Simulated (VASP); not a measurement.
Method: LDA (Ceperley-Alder, Perdew-Zunger), VASP's LDA PAW potentials (set 64) (plane waves; VASP).

Input for VASP

### INCAR
```
ISIF = 3   ! ions, shape and volume
NELM = 100
LCHARG = .FALSE.
ISMEAR = 0   ! Gaussian
EDIFF = 1E-6   ! SCF stop (eV)
ALGO = Normal
PREC = Accurate
IBRION = 2
EDIFFG = -0.02
LMAXMIX = 4
NSW = 40
LWAVE = .FALSE.
SYSTEM = ZnS
SIGMA = 0.05   ! width (eV)
PSTRESS = 300
LASPH = .TRUE.   ! aspherical one-centre terms
LREAL = .FALSE.   ! projection in real space or not
ENCUT = 500   ! plane-wave cut-off (eV)
```

**POSCAR**
```
ZnS
1.0
  1.7654940333  -3.0579252771   0.0000000000
  1.7654940333   3.0579252771   0.0000000000
  0.0000000000   0.0000000000   5.8632342075
Zn S
2 2
Cart
  1.7654940333  -1.0193104643   2.9451576428
  1.7654940333   1.0193104643   0.0135405390
  1.7654940333  -1.0193104643   5.1167893926
  1.7654940333   1.0193104643   2.1851722888
```

**KPOINTS**
```
Automatic mesh
0
Gamma
7 7 4
0 0 0
```

POTCAR, in this order: Zn S (LDA.64 set). Program: vasp_std.

What VASP printed:

### OSZICAR
```
...
DAV:   4    -0.168088541785E+02   -0.49818E+00   -0.49767E+00  1230   0.190E+01
DAV:   5    -0.168182492112E+02   -0.93950E-02   -0.93930E-02  1318   0.260E+00    0.155E+01
DAV:   6    -0.158224538684E+02    0.99580E+00   -0.24645E+00  1340   0.530E+01    0.112E+01
DAV:   7    -0.158404557767E+02   -0.18002E-01   -0.29001E+00  1086   0.109E+01    0.391E+00
DAV:   8    -0.157968362957E+02    0.43619E-01   -0.10891E-01  1444   0.285E+00    0.140E+00
DAV:   9    -0.157880817216E+02    0.87546E-02   -0.56935E-02  1352   0.236E+00    0.363E-01
DAV:  10    -0.157880882746E+02   -0.65530E-05   -0.14085E-03  1364   0.601E-01    0.301E-01
DAV:  11    -0.157881261574E+02   -0.37883E-04   -0.10847E-04  1318   0.133E-01    0.127E-01
DAV:  12    -0.157881012698E+02    0.24888E-04   -0.11129E-04  1284   0.294E-01    0.777E-02
DAV:  13    -0.157881039117E+02   -0.26419E-05   -0.45942E-05  1608   0.571E-02    0.276E-02
DAV:  14    -0.157881031787E+02    0.73302E-06   -0.32783E-06   954   0.336E-02
   1 F= -.39339364E+01 E0= -.39339364E+01  d E =-.393394E+01
       N       E                     dE             d eps       ncg     rms          rms(c)
DAV:   1    -0.231782136015E+02   -0.73901E+01   -0.10369E+02  1236   0.205E+02    0.250E+01
DAV:   2    -0.153966844505E+02    0.77815E+01   -0.52556E+01  1170   0.201E+02    0.101E+01
DAV:   3    -0.141730439616E+02    0.12236E+01   -0.57485E+00  1260   0.571E+01    0.431E+00
DAV:   4    -0.140259799864E+02    0.14706E+00   -0.19822E+00  1166   0.817E+00    0.394E+00
DAV:   5    -0.140088999882E+02    0.17080E-01   -0.22411E-02  1528   0.309E+00    0.376E+00
DAV:   6    -0.139805047141E+02    0.28395E-01   -0.44184E-02  1754   0.501E+00    0.156E+00
DAV:   7    -0.139606764922E+02    0.19828E-01   -0.33995E-02  1734   0.582E+00    0.130E+00
DAV:   8    -0.139622108363E+02   -0.15343E-02   -0.28656E-02  1146   0.152E+00    0.740E-01
DAV:   9    -0.139626554801E+02   -0.44464E-03   -0.42274E-04  1326   0.228E-01    0.872E-01
DAV:  10    -0.139613786875E+02    0.12768E-02   -0.68378E-03  1514   0.834E-01    0.208E-01
DAV:  11    -0.139613959314E+02   -0.17244E-04   -0.85525E-04  1218   0.252E-01    0.179E-01
DAV:  12    -0.139613915433E+02    0.43881E-05   -0.15794E-05  1256   0.339E-02    0.168E-01
DAV:  13    -0.139613574091E+02    0.34134E-04   -0.10374E-04  1140   0.624E-02    0.666E-03
DAV:  14    -0.139613581753E+02   -0.76613E-06   -0.13119E-05  1442   0.315E-02    0.340E-02
DAV:  15    -0.139613579112E+02    0.26407E-06   -0.10157E-06   570   0.875E-03
   2 F= -.36993783E+01 E0= -.36993783E+01  d E =0.234558E+00
       N       E                     dE             d eps       ncg     rms          rms(c)
DAV:   1    -0.184069015715E+02   -0.44455E+01   -0.44909E+01  1206   0.156E+02    0.129E+01
DAV:   2    -0.157650544001E+02    0.26418E+01   -0.92039E+00  1206   0.762E+01    0.586E+00
DAV:   3    -0.154277935125E+02    0.33726E+00   -0.53322E-01  1292   0.833E+00    0.327E+00
DAV:   4    -0.153028756170E+02    0.12492E+00   -0.13718E-01  1098   0.292E+00    0.706E-01
DAV:   5    -0.152988168843E+02    0.40587E-02   -0.71472E-03  1576   0.224E+00    0.550E-01
DAV:   6    -0.152981044924E+02    0.71239E-03   -0.10599E-02  1400   0.761E-01    0.139E-01
DAV:   7    -0.152978985934E+02    0.20590E-03   -0.66793E-04  1398   0.315E-01    0.798E-02
DAV:   8    -0.152978765465E+02    0.22047E-04   -0.21357E-04  1254   0.499E-01    0.184E-02
DAV:   9    -0.152978767503E+02   -0.20380E-06   -0.13093E-04  1240   0.235E-01    0.183E-02
DAV:  10    -0.152978782403E+02   -0.14900E-05   -0.16764E-05  1226   0.293E-02    0.228E-02
DAV:  11    -0.152978778628E+02    0.37751E-06   -0.15754E-06   624   0.996E-03
   3 F= -.40383304E+01 E0= -.40383304E+01  d E =-.104394E+00
       N       E                     dE             d eps       ncg     rms          rms(c)
DAV:   1    -0.152856609530E+02    0.12217E-01   -0.66763E-03  1230   0.180E+00    0.166E-01
DAV:   2    -0.152852284986E+02    0.43245E-03   -0.18186E-03  1206   0.128E+00    0.707E-02
DAV:   3    -0.152851777160E+02    0.50783E-04   -0.56729E-05  1296   0.951E-02    0.347E-02
DAV:   4    -0.152851608854E+02    0.16831E-04   -0.18423E-05  1432   0.354E-02    0.171E-02
DAV:   5    -0.152851592709E+02    0.16146E-05   -0.73315E-07   642   0.238E-02    0.800E-03
DAV:   6    -0.152851590403E+02    0.23052E-06   -0.27951E-06   818   0.148E-02
   4 F= -.40384024E+01 E0= -.40384024E+01  d E =-.104466E+00
       N       E                     dE             d eps       ncg     rms          rms(c)
DAV:   1    -0.152736490604E+02    0.11510E-01   -0.58692E-03  1230   0.167E+00    0.158E-01
DAV:   2    -0.152732662047E+02    0.38286E-03   -0.15873E-03  1206   0.119E+00    0.667E-02
DAV:   3    -0.152732205320E+02    0.45673E-04   -0.53357E-05  1336   0.912E-02    0.320E-02
DAV:   4    -0.152732065529E+02    0.13979E-04   -0.15927E-05  1446   0.346E-02    0.167E-02
DAV:   5    -0.152732049363E+02    0.16166E-05   -0.68203E-07   624   0.236E-02    0.698E-03
DAV:   6    -0.152732047392E+02    0.19708E-06   -0.23758E-06   702   0.136E-02
   5 F= -.40383797E+01 E0= -.40383797E+01  d E =-.104443E+00
       N       E                     dE             d eps       ncg     rms          rms(c)
DAV:   1    -0.152954991043E+02   -0.22294E-01   -0.46865E-02  1214   0.316E+00    0.320E-01
DAV:   2    -0.152942007356E+02    0.12984E-02   -0.81925E-03  1270   0.214E+00    0.146E-01
DAV:   3    -0.152939695602E+02    0.23118E-03   -0.53794E-04  1294   0.248E-01    0.746E-02
DAV:   4    -0.152938854847E+02    0.84075E-04   -0.10303E-04  1240   0.101E-01    0.267E-02
DAV:   5    -0.152938802000E+02    0.52847E-05   -0.19992E-05  1292   0.788E-02    0.113E-02
DAV:   6    -0.152938806199E+02   -0.41993E-06   -0.10904E-05  1050   0.343E-02    0.352E-03
DAV:   7    -0.152938805183E+02    0.10164E-06   -0.57860E-07   528   0.182E-02
   6 F= -.40386706E+01 E0= -.40386706E+01  d E =-.290856E-03
       N       E                     dE             d eps       ncg     rms          rms(c)
DAV:   1    -0.152983467731E+02   -0.44662E-02   -0.21580E-03  1214   0.684E-01    0.686E-02
DAV:   2    -0.152982873222E+02    0.59451E-04   -0.37887E-04  1270   0.460E-01    0.309E-02
DAV:   3    -0.152982767802E+02    0.10542E-04   -0.24700E-05  1288   0.535E-02    0.159E-02
DAV:   4    -0.152982729396E+02    0.38406E-05   -0.47143E-06  1146   0.217E-02    0.578E-03
DAV:   5    -0.152982726799E+02    0.25964E-06   -0.75807E-07   528   0.168E-02
   7 F= -.40386878E+01 E0= -.40386878E+01  d E =-.308032E-03
       N       E                     dE             d eps       ncg     rms          rms(c)
DAV:   1    -0.152948352011E+02    0.34377E-02   -0.11616E-02  1098   0.943E-01    0.962E-02
DAV:   2    -0.152946982338E+02    0.13697E-03   -0.66081E-04  1426   0.505E-01    0.520E-02
DAV:   3    -0.152946529549E+02    0.45279E-04   -0.85088E-05  1262   0.113E-01    0.230E-02
DAV:   4    -0.152946434156E+02    0.95393E-05   -0.24281E-05  1250   0.507E-02    0.856E-03
DAV:   5    -0.152946433698E+02    0.45819E-07   -0.51431E-06  1030   0.329E-02
   8 F= -.40388604E+01 E0= -.40388604E+01  d E =-.172612E-03
       N       E                     dE             d eps       ncg     rms          rms(c)
DAV:   1    -0.152852910612E+02    0.93524E-02   -0.10498E-01  1104   0.284E+00    0.291E-01
DAV:   2    -0.152840407660E+02    0.12503E-02   -0.60213E-03  1420   0.153E+00    0.156E-01
DAV:   3    -0.152836338114E+02    0.40695E-03   -0.77296E-04  1274   0.340E-01    0.694E-02
DAV:   4    -0.152835474993E+02    0.86312E-04   -0.21870E-04  1238   0.152E-01    0.264E-02
DAV:   5    -0.152835470418E+02    0.45758E-06   -0.46493E-05  1226   0.985E-02    0.132E-02
DAV:   6    -0.152835472071E+02   -0.16531E-06   -0.10158E-05  1118   0.516E-02    0.515E-03
DAV:   7    -0.152835470741E+02    0.13297E-06   -0.91045E-07   546   0.258E-02
   9 F= -.40392025E+01 E0= -.40392025E+01  d E =-.514789E-03
```

File OUTCAR:
```
------------------------ aborting loop because EDIFF is reached ----------------------------------------
  FORCE on cell =-STRESS in cart. coord.  units (eV):
  Direction    XX          YY          ZZ          XY          YZ          ZX
  --------------------------------------------------------------------------------------
  Total       11.2105233     11.2105220     11.2448278      0.0000000      0.0000000      0.0000000
  in kB      299.0976481    299.0976111    300.0128937      0.0000000      0.0000000      0.0000000
  external PRESSURE =      -0.5972824 kB  Pullay stress =     300.0000000 kB
  volume of cell :       60.05
      direct lattice vectors                 reciprocal lattice vectors
     1.731344427 -2.998776328  0.000000000     0.288792913 -0.166734676  0.000000000
     1.731344427  2.998776328  0.000000000     0.288792913  0.166734676  0.000000000
     0.000000000  0.000000000  5.783169598     0.000000000  0.000000000  0.172915558
  FREE ENERGIE OF THE ION-ELECTRON SYSTEM (eV)
  ---------------------------------------------------
  free  energy   TOTEN  =       -15.2835470741 eV

  energy  without entropy=      -15.2835470741  energy(sigma->0) =      -15.28354707
  enthalpy is  TOTEN    =        -4.0392025471 eV   P V=       11.2443445270

 reached required accuracy - stopping structural energy minimisation
```
(Selected blocks of OUTCAR.)

CONTCAR:
```
ZnS
   1.00000000000000
     1.7313444271718463   -2.9987763280192006    0.0000000000000000
     1.7313444271718463    2.9987763280192006    0.0000000000000000
     0.0000000000000000    0.0000000000000000    5.7831695976134512
  Zn              S
     2     2
Direct
     0.6666669999999968    0.3333330000000032    0.5031777699288826
     0.3333330000000032    0.6666669999999968    0.0031777699288825
     0.6666669999999968    0.3333330000000032    0.8718222300711174
     0.3333330000000032    0.6666669999999968    0.3718222300711175
```

Energy and stress use the plane-wave basis of the starting cell.

The compound is ZnS in the wurtzite structure, the high-temperature form. This run relaxes it under an external pressure of 30 GPa, where real ZnS has turned to the rocksalt structure, so the result is a squeezed metastable wurtzite cell and not the stable phase. Symmetry was kept, so distortions that lower it aren't found.
